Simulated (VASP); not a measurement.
Method: PBE GGA, VASP's PBE PAW potentials (set 64) (plane waves; VASP).

The input files of a VASP run:

INCAR:
```
! general
SYSTEM  = Y
PREC    = Accurate
ENCUT   = 300
LREAL   = .FALSE.
LASPH   = .TRUE.

! electronic loop
EDIFF   = 1E-6
NELM    = 100
ALGO    = Normal
LMAXMIX = 4

! smearing
ISMEAR  = -1
SIGMA   = 0.1

! functional
GGA     = PE

! ions
ISIF    = 2

! output
LWAVE   = .FALSE.
LCHARG  = .FALSE.
```

KPOINTS:
```
Automatic
0
gamma
6 6 2
0 0 0
```

File POSCAR:
```
Y
11.6513050
  0.3107996915   0.0000000000   0.0000000000
 -0.1553998458   0.2691604074   0.0000000000
  0.0000000000   0.0000000000   1.0000000000
Y
4
Cart
  0.0029765286  -0.0038263844   0.0069120000
  0.0035400085   0.0027545876   0.5011750000
  0.0012360504   0.1751049946   0.2363430000
  0.1476474137   0.0951269403   0.7555700000
```

POTCAR, in this order: Y_sv (PBE.64 set). Program: vasp_std.

What VASP printed:

### OUTCAR
```
 ion  position               nearest neighbor table
   1  0.002  0.986  0.007-   3 3.38   3 3.39   3 3.41   4 3.54   4 3.57   4 3.69
   2  0.017  0.010  0.501-   4 3.57   4 3.61   3 3.68   4 3.70   3 3.74   3 3.76
   3  0.329  0.651  0.236-   1 3.38   1 3.39   1 3.41   2 3.68   2 3.74   2 3.76
   4  0.652  0.353  0.756-   1 3.54   1 3.57   2 3.57   2 3.61   1 3.69   2 3.70
  LATTYP: Found a hexagonal cell.
 ALAT       =     3.6212220000
 C/A-ratio  =     3.2175064108
 Subroutine PRICEL returns:
 Original cell was already a primitive cell.
 Subroutine GETGRP returns: Found  1 space group operations
The static configuration has the point symmetry C_1 .
The dynamic configuration has the point symmetry C_1 .
 Subroutine INISYM returns: Found  1 space group operations
 Subroutine IBZKPT returns following result:
 Found     40 irreducible k-points:

 Following reciprocal coordinates:
            Coordinates               Weight
  0.000000  0.000000  0.000000      1.000000
  0.166667  0.000000  0.000000      2.000000
  0.000000  0.166667  0.000000      2.000000
 -0.166667  0.166667  0.000000      2.000000
  0.333333  0.000000  0.000000      2.000000
  0.000000  0.333333  0.000000      2.000000
...
```

OSZICAR:
```
       N       E                     dE             d eps       ncg     rms          rms(c)
DAV:   1     0.178589702724E+03    0.17859E+03   -0.17146E+04  2120   0.109E+03
DAV:   2    -0.540606417272E+01   -0.18400E+03   -0.18103E+03  2402   0.289E+02
DAV:   3    -0.252997782087E+02   -0.19894E+02   -0.19435E+02  3470   0.514E+01
DAV:   4    -0.265692768956E+02   -0.12695E+01   -0.12536E+01  2942   0.145E+01
DAV:   5    -0.266156577773E+02   -0.46381E-01   -0.45878E-01  3090   0.244E+00    0.458E+01
DAV:   6    -0.262220158398E+02    0.39364E+00   -0.75603E+00  2768   0.952E+00    0.289E+01
DAV:   7    -0.283053280692E+02   -0.20833E+01   -0.38189E+01  2854   0.119E+01    0.312E+01
DAV:   8    -0.257307235175E+02    0.25746E+01   -0.13543E+01  3116   0.830E+00    0.476E+00
DAV:   9    -0.257253909510E+02    0.53326E-02   -0.10993E+00  2896   0.331E+00    0.233E+00
DAV:  10    -0.257191672457E+02    0.62237E-02   -0.16409E-01  2870   0.157E+00    0.145E+00
DAV:  11    -0.257151852980E+02    0.39819E-02   -0.50487E-02  3008   0.106E+00    0.761E-01
DAV:  12    -0.257141127846E+02    0.10725E-02   -0.13716E-02  2736   0.723E-01    0.262E-01
DAV:  13    -0.257141173388E+02   -0.45542E-05   -0.13244E-03  2912   0.171E-01    0.116E-01
DAV:  14    -0.257141074371E+02    0.99017E-05   -0.20534E-04  3022   0.601E-02    0.397E-02
DAV:  15    -0.257141142938E+02   -0.68567E-05   -0.35076E-05  2736   0.331E-02    0.221E-02
DAV:  16    -0.257141127762E+02    0.15175E-05   -0.12324E-05  2324   0.156E-02    0.371E-03
DAV:  17    -0.257141134748E+02   -0.69859E-06   -0.61425E-06  1310   0.393E-03
   1 F= -.25714113E+02 E0= -.25607447E+02  d E =-.213333E+00
```

### OUTCAR
```
------------------------ aborting loop because EDIFF is reached ----------------------------------------
  FORCE on cell =-STRESS in cart. coord.  units (eV):
  Direction    XX          YY          ZZ          XY          YZ          ZX
  --------------------------------------------------------------------------------------
  Total       -0.7603387     -0.5269257     -0.3659432      0.1150144      0.0156459      0.0620537
  in kB       -9.2066624     -6.3803496     -4.4310722      1.3926674      0.1894504      0.7513850
  external PRESSURE =      -6.6726947 kB  Pullay stress =       0.0000000 kB
  volume of cell :      132.32
      direct lattice vectors                 reciprocal lattice vectors
     3.621222000  0.000000000  0.000000000     0.276149874  0.159435217  0.000000000
    -1.810611000  3.136070000  0.000000000     0.000000000  0.318870433  0.000000000
     0.000000000  0.000000000 11.651305000     0.000000000  0.000000000  0.085827296
 POSITION                                       TOTAL-FORCE (eV/Angst)
 -----------------------------------------------------------------------------------
     -1.77593      3.09149      0.08053        -0.061985      0.040068     -0.512067
      0.04125      0.03209      5.83934        -0.074733     -0.016931     -0.104942
      0.01440      2.04020      2.75370         0.021990      0.037398      0.735786
      1.72029      1.10835      8.80338         0.114728     -0.060535     -0.118777
 -----------------------------------------------------------------------------------
    total drift:                               -0.000161     -0.000280     -0.000121
  FREE ENERGIE OF THE ION-ELECTRON SYSTEM (eV)
  ---------------------------------------------------
  free  energy   TOTEN  =       -25.7141134748 eV

  energy  without entropy=      -25.5007803688  energy(sigma->0) =      -25.60744692
```
(Selected blocks of OUTCAR.)

OUTCAR:
```
 val. band max:        2.9920172155   @ k =   0.5000   0.3333   0.0000

 cond. band min:       3.0098614036   @ k =   0.5000  -0.1667   0.5000


 Fermi energy:         2.9932595955

 k-point     1 :       0.0000    0.0000    0.0000
  band No.  band energies     occupation
      1     -39.8314      2.00000
      2     -39.7464      2.00000
      3     -39.6330      2.00000
      4     -39.5126      2.00000
      5     -19.9933      2.00000
      6     -19.7545      2.00000
      7     -19.7089      2.00000
      8     -19.6112      2.00000
      9     -19.6068      2.00000
     10     -19.5235      2.00000
     11     -19.5211      2.00000
     12     -19.4244      2.00000
     13     -19.4215      2.00000
     14     -19.3370      2.00000
     15     -19.3080      2.00000
     16     -19.3037      2.00000
     17      -1.6991      2.00000
     18      -0.3558      2.00000
     19      -0.2882      2.00000
     20       1.0821      2.00000
     21       3.4620      0.01825
     22       3.6788      0.00210
     23       4.0641      0.00004
     24       4.5753      0.00000
     25       4.5889      0.00000
     26       4.6351      0.00000

 k-point     2 :       0.1667    0.0000    0.0000
  band No.  band energies     occupation
      1     -39.8215      2.00000
      2     -39.7374      2.00000
      3     -39.6219      2.00000
      4     -39.5052      2.00000
      5     -19.9507      2.00000
      6     -19.7680      2.00000
      7     -19.7498      2.00000
      8     -19.6707      2.00000
      9     -19.6332      2.00000
     10     -19.6057      2.00000
     11     -19.5447      2.00000
     12     -19.5235      2.00000
     13     -19.4517      2.00000
     14     -19.3929      2.00000
     15     -19.3352      2.00000
     16     -19.3225      2.00000
     17      -1.1198      2.00000
     18       0.1474      2.00000
     19       0.1941      2.00000
     20       1.6274      2.00000
     21       3.1085      0.48001
     22       3.3635      0.04814
...
```

At this cut-off the stress carries a Pulay error, which pulls relaxed volumes low.

The structure was generated: Y was put into an ordered model structure, which need not be its known phase. The cell was not relaxed at this level, atoms are displaced from their ideal sites. The k-mesh is coarse (spacing up to 0.33 per Å, 2π included), so the numbers may not be converged in it.
